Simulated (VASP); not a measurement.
# Na3AlO3 (P6/mmm) in VASP: further runs, part 2 of 2

VASP 6.6.1.

## Step 5: Relaxation of cell and atoms, PBE

This run uses another cell than the first one, of 17.21 Å³/atom, 0.945 times its volume.

The input, INCAR:

```
PREC     = Normal         # precision mode
ENCUT    = 520            # plane-wave cutoff, eV
EDIFF    = 1E-4           # SCF threshold, eV
ISMEAR   = 0              # smearing method
SIGMA    = 0.15           # smearing width, eV
LREAL    = False          # projectors in reciprocal space
LASPH    = True           # aspherical terms in the spheres
NELM     = 60             # most SCF steps
ALGO     = Fast           # electronic algorithm
ISIF     = 3              # what is computed and relaxed
LWAVE    = False          # write WAVECAR
LCHARG   = False          # write CHGCAR
GGA      = PE             # functional
IBRION   = 2              # ionic algorithm
NSW      = 24             # ionic steps
EDIFFG   = -0.08          # ionic threshold
KPAR     = 4
```

The input, KPOINTS:

```
Automatic mesh
0
Gamma
  4 4 3
```

The input, POSCAR:

```
Na3AlO3
1.0
    2.3855510400     -4.1636240400      0.0000000000
    2.3855510400      4.1636240400      0.0000000000
    0.0000000000      0.0000000000      6.0636569000
Na Al O
3 1 3
Direct
    0.5000000000      0.5000000000      0.5000000000
    0.6724691600      0.3275308400      0.0000000000
    0.3275308400      0.6724691600      0.0000000000
    0.0000000000      0.0000000000      0.5000000000
    0.0000000000      0.5000000000      0.5000000000
    0.5000000000      0.0000000000      0.5000000000
    0.0000000000      0.0000000000      0.0000000000
```

Command:

```bash
> cat potpaw_PBE.64/Na_pv/POTCAR potpaw_PBE.64/Al/POTCAR potpaw_PBE.64/O/POTCAR > POTCAR
> mpirun -np 4 vasp_std > vasp.out
```

It took 1.8 min on 4 MPI ranks of AMD EPYC 7R13 (Zen 3), shared host; peak memory 0.17 GiB.

It converged, with:

```
Free energy                            : -32.5234 eV
Relaxed volume                         : 10.92 Å³/atom
Relaxed cell                           : a = 4.493 Å, b = 4.493 Å, c = 3.877 Å, α = 90.00°, β = 90.00°, γ = 102.36°
Space group after relaxing (to 0.05 Å) : Cmmm (No. 65)
Energy gained by relaxing              : 989.5 meV/atom
Ionic steps                            : 19
Pressure after relaxing                : 0.1 GPa
Largest force after relaxing           : 0.019 eV/Å
Band gap on the k mesh                 : 1.19 eV, direct
```

Forces on the atoms (eV/Å):
```
Na   0.000  0.000  0.000
Na   0.000  0.019  0.000
Na   0.000 -0.019  0.000
Al   0.000  0.000  0.000
O    0.000  0.000  0.000
O    0.000  0.000  0.000
O    0.000  0.000  0.000
```

Stress tensor (GPa, compression positive):
```
 0.47  0.00  0.00
 0.00  0.28  0.00
 0.00  0.00 -0.36
```

The path:
```
step  energy change (eV)  largest force (eV/Å)  pressure (GPa)  volume (Å³)
   1              0.0000                0.2923           -8.08       120.46
   2             -3.1803                0.9271           -8.36       105.02
   3             26.6197               26.3270          198.01        57.00
   4             -4.0540                1.1839           -7.88       100.12
   5             -3.8433                1.4779           21.68        78.61
   6             -5.1911                0.9700           -2.38        91.29
   7             -5.2873                0.5825            1.56        87.49
   8             -5.2939                0.6804            1.00        88.16
   9             -5.6383                0.1816           -2.06        88.14
  10             -5.8725                0.3204           -4.61        87.69
  11             -6.1647                0.1366           -4.99        85.08
  12             -6.8291                0.4189           -0.53        76.54
  13             -6.8014                0.6533            4.32        72.85
  14             -6.8552                0.5207            0.57        75.09
  15             -6.8544                0.5300            1.55        74.61
  16             -6.8973                0.3968            0.86        75.19
  17             -6.9140                0.2736            0.53        75.69
  18             -6.9154                0.2346            0.46        75.86
  19             -6.9264                0.0191            0.13        76.45
```

Final structure:
```
Na Al O
1.0
     2.81640   -3.50017    0.00000
     2.81640    3.50017    0.00000
     0.00000    0.00000    3.87737
Na Al O
3 1 3
Direct
  0.50000 0.50000 0.50000
  0.70723 0.29277 0.00000
  0.29277 0.70723 0.00000
  0.00000 0.00000 0.50000
  0.00000 0.50000 0.50000
  0.50000 0.00000 0.50000
  0.00000 0.00000 0.00000
```

Levels at points of the mesh, in eV from the valence-band top:
```tsv
k point	band 18	band 19	band 20	band 21	band 22	band 23	band 24	band 25
(0.00, 0.00, 0.00)	-0.85	-0.79	-0.74	0.00	1.19	3.62	9.33	11.09
(0.50, 0.00, 0.00)	-1.37	-1.22	-0.87	-0.72	4.08	4.31	7.57	9.56
(0.50, 0.50, 0.00)	-1.60	-1.32	-1.13	-0.05	4.25	6.12	6.69	7.51
```

Caveat: the volume moved by over 15 % at a fixed basis, so the end points are rough; the relaxation stopped at a loose force limit of 0.08 eV/Å, so its end isn't a converged minimum.

## Step 6: Relaxation of cell and atoms, PBE

This run uses another cell than the first one, of 14.82 Å³/atom, 0.813 times its volume.

INCAR is that of step 5.

The input, KPOINTS:

```
Automatic mesh
0
Gamma
  3 3 4
```

The input, POSCAR:

```
Na3AlO3
1.0
    5.4133159600      0.0000000000      0.0000000000
   -2.7066579800      4.6880691400      0.0000000000
    0.0000000000      0.0000000000      4.0868161800
Na Al O
3 1 3
Direct
    0.5000000000      0.0000000000      0.0000000000
    0.0000000000      0.5000000000      0.0000000000
    0.5000000000      0.5000000000      0.0000000000
    0.0000000000      0.0000000000      0.0000000000
    0.0000000000      0.0000000000      0.5000000000
    0.3333333300      0.6666666700      0.5000000000
    0.6666666700      0.3333333300      0.5000000000
```

Potentials or basis: VASP PAW PBE potentials, release 64 (Na_pv, Al, O).

Command:

```bash
> cat potpaw_PBE.64/Na_pv/POTCAR potpaw_PBE.64/Al/POTCAR potpaw_PBE.64/O/POTCAR > POTCAR
> mpirun -np 4 vasp_std > vasp.out
```

Run time: 26 s. Hardware: 4 MPI ranks of AMD EPYC 7R13 (Zen 3), shared host; peak memory 0.14 GiB.

It converged, with:

```yaml
Free_energy: -28.9536 eV
Relaxed_volume: 16.16 Å³/atom
Relaxed_cell: a = 6.315 Å, b = 6.315 Å, c = 3.276 Å, α = 90.00°, β = 90.00°, γ = 120.00°
Space_group_after_relaxing_to_0.05_Å: P6/mmm (No. 191)
Energy_gained_by_relaxing: 772.0 meV/atom
Ionic_steps: 8
Pressure_after_relaxing: -0.2 GPa
Band_gap_on_the_k_mesh: none (metal or under the smearing width)
```

Stress tensor (GPa, compression positive):
```
-0.63  0.00  0.00
 0.00 -0.63  0.00
 0.00  0.00  0.68
```

The path:
| step | energy change (eV) | largest force (eV/Å) | pressure (GPa) | volume (Å³) |
| --- | --- | --- | --- | --- |
| 1 | 0.0000 | 0.0000 | -0.71 | 103.72 |
| 2 | -4.9969 | 0.0000 | 3.20 | 100.19 |
| 3 | -5.1314 | 0.0000 | 6.71 | 99.17 |
| 4 | -5.1259 | 0.0000 | 7.36 | 99.01 |
| 5 | -5.3845 | 0.0000 | 1.40 | 108.87 |
| 6 | -5.3824 | 0.0000 | -1.69 | 115.53 |
| 7 | -5.3988 | 0.0000 | -0.44 | 112.52 |
| 8 | -5.4042 | 0.0000 | -0.20 | 113.15 |

Final structure:
```xyz
7
Lattice="6.3148 0.0000 0.0000 -3.1574 5.4688 0.0000 0.0000 0.0000 3.2765" Properties=species:S:1:pos:R:3 pbc="T T T"
Na    3.1574    0.0000    0.0000
Na   -1.5787    2.7344    0.0000
Na    1.5787    2.7344    3.2765
Al    0.0000    0.0000    0.0000
O     0.0000    0.0000    1.6382
O     0.0000    3.6459    1.6382
O     3.1574    1.8229    1.6382
```

Levels at points of the mesh, in eV from the Fermi level:
```tsv
k point	band 17	band 18	band 19	band 20	band 21	band 22	band 23	band 24	band 25
(0.00, 0.00, 0.00)	-1.29	-1.29	-0.47	-0.47	-0.05	-0.02	3.47	3.47	5.67
(0.00, 0.00, 0.50)	-1.28	-0.68	-0.67	-0.26	-0.25	1.43	1.71	1.71	5.30
```

Caveat: the k mesh is coarse (spacing up to 0.45 Å⁻¹), so the values aren't converged; the relaxation stopped at a loose force limit of 0.08 eV/Å, so its end isn't a converged minimum.

## Step 7: Overview

| k mesh | mesh quality | gap on the mesh (eV) | pressure (GPa) | relaxed volume (Å³/atom) |
| --- | --- | --- | --- | --- |
| 3 × 3 × 3 | coarse | 1.73 | 0.1 | 11.77 |
| 3 × 3 × 4 | coarse | none | -0.2 | 16.16 |
| 4 × 4 × 3 | not flagged | 1.19 | 0.1 | 10.92 |

Alike in all rows: task relaxation of cell and atoms; level PBE; potentials or basis VASP PAW PBE potentials, release 64 (Na_pv, Al, O); no spin polarisation; cell relaxed; cutoff (eV) 520; smearing gaussian 0.15 eV.

Caveats: some runs use coarse meshes; the relaxation stopped at a loose force limit of 0.08 eV/Å, so its end isn't a converged minimum; an odd mesh through Γ misses points on the zone boundary, where band edges often lie (some runs); the volume moved by over 15 % at a fixed basis, so the end points are rough (some runs).

Total energies depend on the potentials used, so only differences within one code and one set of settings carry meaning.
